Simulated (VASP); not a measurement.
# InAu3 in VASP: further runs

The runs below take InAu3 through single point, with PBE.

All numbers are computed with VASP 6.6.1; they aren't measurements. Logs are shortened: lines on timing, memory, paths and dates and some standing lists are left out, and cuts for length are marked.

**1. The slab as given**

The cell holds a slab with vacuum, 16 atoms: a = 5.045 Å, b = 5.718 Å, c = 16.223 Å, α = 90.00°, β = 90.00°, γ = 89.96°.

The cell was built by a generator and needn't be a form met in nature.

**2. Single point, PBE**

File INCAR:

```
PREC = Accurate ; ENCUT = 520
EDIFF = 1E-6 ; ISMEAR = -1
SIGMA = 0.05 ; LREAL = Auto
LASPH = T ; NELM = 80
ALGO = Fast ; ISIF = 2
LWAVE = F ; LCHARG = F
GGA = PE ; NBANDS = 106
```

File KPOINTS:

```
Automatic mesh
0
Gamma
  3 3 1
```

File POSCAR:

```
InAu3
1.0
    5.0448030000      0.0000000000      0.0000000000
    0.0040680000      5.7183850000      0.0000000000
    0.0000000000      0.0000000000     16.2227900000
Au In
12 4
Direct
    0.7092672219      0.0126822521      0.0664861593
    0.6747647269      0.0159492584      0.3561645068
    0.3401029412      0.5026209323      0.2105741984
    0.2979291492      0.4611933264      0.5011976978
    0.8233801131      0.2491483172      0.2069399900
    0.8479855066      0.2485673840      0.5001056538
    0.8204080340      0.7551840249      0.2198786399
    0.8088699806      0.7156576551      0.4999342283
    0.1667911763      0.7439462366      0.0686052153
    0.1684425399      0.7356365477      0.3552543058
    0.1521736913      0.2536149630      0.0712405203
    0.1457624443      0.2446370785      0.3553185365
    0.3227191845      0.9799139093      0.2199991493
    0.3256392751      0.9815654245      0.5051524430
    0.6985518757      0.5104233101      0.0701522365
    0.6614783953      0.4967568640      0.3576117918
```

Potentials or basis: VASP PAW PBE potentials, release 64 (Au, In_d).

Command:

```
> cat potpaw_PBE.64/Au/POTCAR potpaw_PBE.64/In_d/POTCAR > POTCAR
> mpirun -np 1 vasp_std > vasp.out
```

OUTCAR:

```text
PREC = Accurate
   ENCUT = 520
   EDIFF = 1E-6
   ISMEAR = -1
   LREAL = Auto
   LASPH = T
   NELM = 80
   ISIF = 2
   GGA = PE

 ion  position               nearest neighbor table
   1  0.709  0.013  0.066-  11 2.63   5 2.71   9 2.77  15 2.85  15 2.87   7 2.95  11 3.13   9 3.14
                            13 3.17
   2  0.675  0.016  0.356-  12 2.71  16 2.75   7 2.77   6 2.83  13 2.84   5 2.86  10 2.96  16 2.97
                            12 2.97   8 2.97  14 3.00  10 3.02
   3  0.340  0.503  0.211-  13 2.73   9 2.82   7 2.83  10 2.83  11 2.84   5 2.84  16 2.88  15 2.91
                            12 2.94   5 2.98  13 2.99   7 3.00
   4  0.298  0.461  0.501-   6 2.58  14 2.75  12 2.78   8 2.86  10 2.91   8 2.96  16 2.97  14 2.98
                             6 3.03
   5  0.823  0.249  0.207-   1 2.71  15 2.75  11 2.76   7 2.83   3 2.84   2 2.86   7 2.90  12 2.91
                            16 2.94  13 2.96  13 2.97   3 2.98
   6  0.848  0.249  0.500-   4 2.58   8 2.68  12 2.79   2 2.83  14 2.85  16 2.87   4 3.03  14 3.05
                             8 3.05
   7  0.820  0.755  0.220-   2 2.77  16 2.80  10 2.81  13 2.82   3 2.83   5 2.83  13 2.84  15 2.87
                             5 2.90   1 2.95   3 3.00   9 3.01
   8  0.809  0.716  0.500-   6 2.68  16 2.73   4 2.86  14 2.87   4 2.96  10 2.97   2 2.97  14 3.02
                             6 3.05
   9  0.167  0.744  0.069-  15 2.71   1 2.77  11 2.81   3 2.82  13 2.91  11 2.92  15 3.00   7 3.01
                             1 3.14
  10  0.168  0.736  0.355-  13 2.72  12 2.81   7 2.81   3 2.83  16 2.84  16 2.90  12 2.91   4 2.91
                            14 2.92   2 2.96   8 2.97   2 3.02
  11  0.152  0.254  0.071-   1 2.63  15 2.72   5 2.76   9 2.81   3 2.84   9 2.92  13 3.00  15 3.12
                             1 3.13
  12  0.146  0.245  0.355-   2 2.71   4 2.78   6 2.79  10 2.81  13 2.81  16 2.84   5 2.91  10 2.91
                             3 2.94   2 2.97  16 2.98  14 3.00
  13  0.323  0.980  0.220-  10 2.72   3 2.73  12 2.81   7 2.82   2 2.84   7 2.84   9 2.91   5 2.96
                             5 2.97   3 2.99  11 3.00   1 3.17  16 3.94
  14  0.326  0.982  0.505-   4 2.75   6 2.85   8 2.87  10 2.92   4 2.98   2 3.00  12 3.00   8 3.02
                             6 3.05
  15  0.699  0.510  0.070-   9 2.71  11 2.72   5 2.75   1 2.85   7 2.87   1 2.87   3 2.91   9 3.00
                            11 3.12
  16  0.661  0.497  0.358-   8 2.73   2 2.75   7 2.80  12 2.84  10 2.84   6 2.87   3 2.88  10 2.90
                             5 2.94   2 2.97   4 2.97  12 2.98  13 3.94

  LATTYP: Found a simple monoclinic cell.
 ALAT       =     5.0448030000
 B/A-ratio  =     3.2157430132
 C/A-ratio  =     1.1335202677
 COS(beta)  =    -0.0007113895

  Lattice vectors:

 A1 = (   5.0448030000,   0.0000000000,   0.0000000000)
 A2 = (   0.0000000000,   0.0000000000,  16.2227900000)
 A3 = (  -0.0040680000,  -5.7183850000,   0.0000000000)

Analysis of symmetry for initial positions (statically):
=====================================================================
 Subroutine PRICEL returns:
 Original cell was already a primitive cell.

 Routine SETGRP: Setting up the symmetry group for a
 simple monoclinic supercell.

 Subroutine GETGRP returns: Found  1 space group operations
 (whereof  1 operations were pure point group operations)
 out of a pool of  4 trial point group operations.

The static configuration has the point symmetry C_1 .

Analysis of symmetry for dynamics (positions and initial velocities):
=====================================================================
 Subroutine PRICEL returns:
 Original cell was already a primitive cell.

 Routine SETGRP: Setting up the symmetry group for a
 simple monoclinic supercell.

 Subroutine GETGRP returns: Found  1 space group operations
 (whereof  1 operations were pure point group operations)
 out of a pool of  4 trial point group operations.

The dynamic configuration has the point symmetry C_1 .

 Subroutine INISYM returns: Found  1 space group operations
 (whereof  1 operations are pure point group operations),
 and found     1 'primitive' translations

----------------------------------------------------------------------------------------

                                     Primitive cell

  volume of cell :     467.9971

  direct lattice vectors                    reciprocal lattice vectors
     5.044803000  0.000000000  0.000000000     0.198223796 -0.000141014  0.000000000
[... 44 lines left out ...]

 KPOINTS: Automatic mesh

Automatic generation of k-mesh.
 Grid dimensions read from file:
 generate k-points for:    3    3    1

 Generating k-lattice:

  Cartesian coordinates                     Fractional coordinates (reciprocal lattice)
     0.066074599 -0.000047005  0.000000000     0.333333333  0.000000000  0.000000000
     0.000000000  0.058291516  0.000000000     0.000000000  0.333333333  0.000000000
     0.000000000  0.000000000  0.061641678     0.000000000  0.000000000  1.000000000

  Length of vectors
     0.066074615  0.058291516  0.061641678

  Shift w.r.t. Gamma in fractional coordinates (k-lattice)
     0.000000000  0.000000000  0.000000000

 Subroutine IBZKPT returns following result:
 ===========================================

 Found      5 irreducible k-points:

 Following reciprocal coordinates:
            Coordinates               Weight
  0.000000  0.000000  0.000000      1.000000
  0.333333  0.000000  0.000000      2.000000
  0.000000  0.333333  0.000000      2.000000
  0.333333  0.333333  0.000000      2.000000
 -0.333333  0.333333  0.000000      2.000000
   k-points           NKPTS =      5   k-points in BZ     NKDIM =      5   number of bands    NBANDS=    106
   number of dos      NEDOS =    301   number of ions     NIONS =     16
   total plane-waves  NPLWV = 241920
   dimension x,y,z NGX =    40 NGY =   48 NGZ =  126
   dimension x,y,z NGXF=    80 NGYF=   96 NGZF=  252
   ions per type =              12   4
   NGX,Y,Z   is equivalent  to a cutoff of  13.18, 13.95, 12.91 a.u.
   NGXF,Y,Z  is equivalent  to a cutoff of  26.36, 27.91, 25.82 a.u.
 SYSTEM =  unknown system
   PREC   = accura    normal or accurate (medium, high low for compatibility)
   ISTART =      0    job   : 0-new  1-cont  2-samecut
   ICHARG =      2    charge: 1-file 2-atom 10-const
   ISPIN  =      1    spin polarized calculation?
   LNONCOLLINEAR =      F non collinear calculations
   LSORBIT =      F    spin-orbit coupling
   LASPH  =      T    aspherical Exc in radial PAW
   ENCUT  =  520.0 eV  38.22 Ry    6.18 a.u.   9.38 10.63 30.16*2*pi/ulx,y,z
   NELM   =     80;   NELMIN=  2; NELMDL= -5     # of ELM steps
   EDIFF  = 0.1E-05   stopping-criterion for ELM
   LREAL  =      T    real-space projection
   EDIFFG = 0.1E-04   stopping-criterion for IOM
   NSW    =      0    number of steps for IOM
   IBRION =     -1    ionic relax: 0-MD 1-quasi-New 2-CG
   NFREE  =      0    steps in history (QN), initial steepest desc. (CG)
   ISIF   =      2    stress and relaxation
   ISYM   =      2    0-nonsym 1-usesym 2-fastsym
   POTIM  = 0.5000    time-step for ionic-motion
   TEBEG  =    0.0;   TEEND  =   0.0 temperature during run
   PSTRESS=    0.0 pullay stress
   NELECT =     184.0000    total number of electrons
   NUPDOWN=      -1.0000    fix difference up-down
   EMIN   =  10.00;   EMAX   =-10.00  energy-range for DOS
   EFERMI =   0.00;   METHOD = LEGACY
   ISMEAR =    -1;   SIGMA  =   0.05  broadening in eV -4-tet -1-fermi 0-gaus
   EFERMI_NEDOS =   21; number of points for ismear=-14 and -15
   IALGO  =     68    algorithm
   IMIX   =      4    mixing-type and parameters
     AMIX     =   0.40;   BMIX     =  1.00
     AMIX_MAG =   1.60;   BMIX_MAG =  1.00
  volume/ion in A,a.u.               =      29.25       197.39
  Fermi-wavevector in a.u.,A,eV,Ry     =   1.199314  2.266376 19.570009  1.438355
  Thomas-Fermi vector in A             =   2.335180
   LORBIT       =      0    0 simple, 1 ext, 2 COOP (PROOUT), +10 PAW based schemes
   GGA     = PE    functional components
   LHFCALC =     F    Hartree Fock is set to
   AEXX    =    0.0000 exact exchange contribution
   IVDW    =     0    specifies the selected vdW correction
   LEPSILON=     F    determine dielectric tensor
   LRPA    =     F    only Hartree local field effects (RPA)
 non-spin polarized calculation
 RMM-DIIS sequential band-by-band and
  energy-cutoff  :      520.00
  volume of cell :      468.00
 maximum number of plane-waves:     12615
 NGX is ok and might be reduce to    40
   NGX = 19   NGY = 21   NGZ = 61

 number of electron     184.0000011 magnetization

 Free energy of the ion-electron system (eV)
  ---------------------------------------------------
  ext. energy  EPLUGINS =         0.00000000
  ---------------------------------------------------
  free energy    TOTEN  =       -46.46317431 eV

  energy without entropy =      -46.38088852  energy(sigma->0) =      -46.42203141

 E-fermi :   4.3313     XC(G=0):  -8.3398

 val. band max:        4.3035522828   @ k =  -0.3333   0.3333   0.0000
 cond. band min:       4.3558527958   @ k =   0.3333   0.0000   0.0000
 fundamental gap:      0.0523005130
 Fermi energy:         4.3313228980

 k-point     1 :       0.0000    0.0000    0.0000
  band No.  band energies     occupation
      1     -10.7871      2.00000
      2     -10.7642      2.00000
      3     -10.7535      2.00000
      4     -10.7466      2.00000
      5     -10.7262      2.00000
      6     -10.7182      2.00000
[... 524 lines left out ...]
    103       8.7972      0.00000
    104       8.8390      0.00000
 [bands above 104 left out]

------------------------ aborting loop because EDIFF is reached ----------------------------------------

  FORCE on cell =-STRESS in cart. coord.  units (eV):
  Direction    XX          YY          ZZ          XY          YZ          ZX
  --------------------------------------------------------------------------------------
  -------------------------------------------------------------------------------------
  Total       24.6050895     24.2614409     27.5598797      2.3156204      1.4522901      1.1840370
  in kB       84.2349614     83.0584885     94.3506181      7.9274734      4.9718819      4.0535235
  external PRESSURE =      87.2146893 kB  Pullay stress =       0.0000000 kB

 VOLUME and BASIS-vectors are now :
 -----------------------------------------------------------------------------
  energy-cutoff  :      520.00
  volume of cell :      468.00
      direct lattice vectors                 reciprocal lattice vectors
     5.044803000  0.000000000  0.000000000     0.198223796 -0.000141014  0.000000000
     0.004068000  5.718385000  0.000000000     0.000000000  0.174874549  0.000000000
     0.000000000  0.000000000 16.222790000     0.000000000  0.000000000  0.061641678

 POSITION                                       TOTAL-FORCE (eV/Angst)
 -----------------------------------------------------------------------------------
      3.57817      0.07252      1.07859        -1.784224     -0.874075     -1.070205
      3.40412      0.09120      5.77798        -0.936424     -0.607875      0.632834
      1.71780      2.87418      3.41610        -0.046141     -0.730647     -0.001978
      1.50487      2.63728      8.13082         1.778576      1.197795      1.084599
      4.15480      1.42473      3.35714         0.058147      0.311430      1.016606
      4.27893      1.42140      8.11311        -1.545344     -1.486430      1.127534
[... 8 lines left out ...]
      3.52613      2.91880      1.13807        -1.439234      0.417321     -1.360213
      3.33905      2.84065      5.80146        -0.492541      0.104219     -0.098806
 -----------------------------------------------------------------------------------
    total drift:                               -0.008775      0.013484      0.005574

  FREE ENERGIE OF THE ION-ELECTRON SYSTEM (eV)
  ---------------------------------------------------
  free  energy   TOTEN  =       -46.4631743072 eV

  energy  without entropy=      -46.3808885209  energy(sigma->0) =      -46.42203141
```

It took 6.2 min on 1 thread of Intel Xeon Platinum 8559C (Emerald Rapids), shared host; peak memory 0.59 GiB.

What came out:

```yaml
Free_energy: -46.4632 eV
Largest_force: 2.423 eV/Å
Band_gap_on_the_k_mesh: none (metal or under the smearing width)
```

Forces on the atoms (eV/Å):
```
Au  -1.784 -0.874 -1.070
Au  -0.936 -0.608  0.633
Au  -0.046 -0.731 -0.002
Au   1.779  1.198  1.085
Au   0.058  0.311  1.017
Au  -1.545 -1.486  1.128
Au   0.324 -0.451 -0.404
Au  -0.127  1.191  0.719
Au   0.976  0.519 -0.673
Au   0.047  0.449  0.918
Au   1.949 -0.208 -0.875
Au   0.877 -0.366 -0.707
In   0.148  0.995 -1.003
In   0.213 -0.462  0.694
In  -1.439  0.417 -1.360
In  -0.493  0.104 -0.099
```

Caveat: the k mesh is coarse (spacing up to 0.42 Å⁻¹), so the values aren't converged. Spin-orbit coupling is left out, which matters for the levels of Au.

**3. Single point, PBE**

File INCAR:

```
SYSTEM = InAu3
PREC = Accurate
ENCUT = 520
EDIFF = 1E-7
ISMEAR = -1
SIGMA = 0.05
LREAL = Auto
LASPH = .True.
NELM = 100
ALGO = Fast
ISIF = 2
LWAVE = .False.
LCHARG = .True.
GGA = PE
LELF = .True.
LVHAR = .True.
NBANDS = 106
```

File KPOINTS:

```
regular mesh
0
Gamma
  3 3 1
  0 0 0
```

File POSCAR:

```
InAu3
1.0
    5.0448030000      0.0000000000      0.0000000000
    0.0040680000      5.7183850000      0.0000000000
    0.0000000000      0.0000000000     16.2227900000
Au In
12 4
Direct
    0.7014109039      0.0128239005      0.0636774562
    0.6672687939      0.0177941849      0.3580771248
    0.3426000606      0.5012749229      0.2104149163
    0.3028376060      0.4675360263      0.5032291610
    0.8242214563      0.2534720905      0.2082864292
    0.8391219130      0.2370344074      0.5023098986
    0.8222812006      0.7522940481      0.2200006287
    0.8098063987      0.7188422955      0.5020458873
    0.1729075698      0.7461585745      0.0679106368
    0.1694643218      0.7362047151      0.3567348773
    0.1607267905      0.2509845000      0.0698066116
    0.1465907276      0.2452452922      0.3534944976
    0.3249774770      0.9859019636      0.2176525123
    0.3300622654      0.9756375270      0.5074313974
    0.6833586551      0.5113585392      0.0641471658
    0.6642257412      0.4943432455      0.3563276107
```

Potentials or basis: VASP PAW PBE potentials, release 64 (Au, In_d).

Command:

```
> cat potpaw_PBE.64/Au/POTCAR potpaw_PBE.64/In_d/POTCAR > POTCAR
> mpirun -np 1 vasp_std > vasp.out
```

Run time: 9.8 min. Hardware: 1 thread of Intel Xeon Platinum 8559C (Emerald Rapids), shared host; peak memory 0.6 GiB.

Results (log left out):

```
Free energy            : -47.3268 eV
Largest force          : 1.470 eV/Å
Band gap on the k mesh : none (metal or under the smearing width)
```

Forces on the atoms (eV/Å):
```
Au  -1.143 -0.568 -0.729
Au  -0.727 -0.814  0.321
Au  -0.165 -0.422 -0.073
Au   0.937  0.427  0.806
Au   0.127  0.052  0.199
Au  -0.551 -0.611  0.911
Au   0.332 -0.103 -0.538
Au   0.052  0.540  0.524
Au   0.350  0.361 -0.580
Au   0.047  0.541  0.651
Au   1.040 -0.108 -0.683
Au   0.692 -0.372 -0.063
In   0.122  0.577 -0.761
In  -0.118 -0.015  0.637
In  -0.543  0.204 -0.949
In  -0.449  0.311  0.327
```

Levels at points of the mesh, in eV from the Fermi level:
| k point | band 89 | band 90 | band 91 | band 92 | band 93 | band 94 | band 95 | band 96 | band 97 | band 98 |
| --- | --- | --- | --- | --- | --- | --- | --- | --- | --- | --- |
| (0.00, 0.00, 0.00) | -1.08 | -0.82 | -0.33 | -0.31 | -0.15 | 0.08 | 0.58 | 1.70 | 1.99 | 2.14 |

Caveat: the k mesh is coarse (spacing up to 0.42 Å⁻¹), so the values aren't converged.

**4. Single point, PBE**

File INCAR:

```
SYSTEM = InAu3
PREC     = Accurate       ! precision mode
ENCUT    = 520            ! plane-wave cutoff, eV
EDIFF    = 1E-7           ! SCF threshold, eV
ISMEAR   = -1             ! smearing method
SIGMA    = 0.05           ! smearing width, eV
LREAL    = Auto         
LASPH    = .True.         ! aspherical terms in the spheres
NELM     = 80             ! most SCF steps
ALGO     = Fast           ! electronic algorithm
ISIF     = 2              ! what is computed and relaxed
LWAVE    = .False.        ! write WAVECAR
LCHARG   = .False.        ! write CHGCAR
GGA      = PE             ! functional
NBANDS   = 106            ! bands
```

KPOINTS is that of step 3.

File POSCAR:

```
InAu3
1.0
    5.0448030000      0.0000000000      0.0000000000
    0.0040680000      5.7183850000      0.0000000000
    0.0000000000      0.0000000000     16.2227900000
Au In
12 4
Direct
    0.6891205037      0.0110165720      0.0599722982
    0.6569791133      0.0169121177      0.3603738321
    0.3444677590      0.4985290427      0.2101634183
    0.3114708576      0.4753891177      0.5062450417
    0.8255481155      0.2579621694      0.2098913319
    0.8280092034      0.2233742569      0.5056275154
    0.8254288335      0.7490522237      0.2194808045
    0.8109613478      0.7238839288      0.5048019484
    0.1803623600      0.7496128715      0.0665066243
    0.1706362809      0.7385886050      0.3589979282
    0.1733164298      0.2479731603      0.0675303693
    0.1500560053      0.2445954583      0.3515844685
    0.3280452745      0.9951363890      0.2137390671
    0.3337840129      0.9696190445      0.5110566062
    0.6645129871      0.5134928830      0.0561625960
    0.6640698181      0.4937535685      0.3557015162
```

Command:

```
> cat potpaw_PBE.64/Au/POTCAR potpaw_PBE.64/In_d/POTCAR > POTCAR
> mpirun -np 1 vasp_std > vasp.out
```

It took 8.9 min on 1 thread of Intel Xeon Platinum 8559C (Emerald Rapids), shared host; peak memory 0.59 GiB.

The run converged. Its results:

```
Free energy            : -47.8828 eV
Largest force          : 0.872 eV/Å
Band gap on the k mesh : none (metal or under the smearing width)
```

Forces on the atoms (eV/Å):
```
Au  -0.347 -0.198 -0.453
Au  -0.354 -0.797 -0.004
Au  -0.255  0.055 -0.196
Au   0.248 -0.229  0.554
Au   0.184 -0.239 -0.474
Au   0.234  0.237  0.725
Au   0.309  0.242 -0.585
Au   0.329 -0.135  0.409
Au  -0.358  0.231 -0.487
Au  -0.059  0.477  0.330
Au   0.032 -0.027 -0.571
Au   0.313 -0.295  0.547
In   0.111 -0.012 -0.448
In  -0.480  0.413  0.583
In   0.352 -0.083 -0.590
In  -0.259  0.360  0.660
```

Levels at points of the mesh, in eV from the Fermi level:
```
           k point  band 89  band 90  band 91  band 92  band 93  band 94  band 95  band 96  band 97  band 98
(0.00, 0.00, 0.00)    -1.00    -0.73    -0.28    -0.20    -0.14     0.05     0.61     1.70     2.01     2.15
```

Caveat: the k mesh is coarse (spacing up to 0.42 Å⁻¹), so the values aren't converged. Spin-orbit coupling is left out, which matters for the levels of Au.
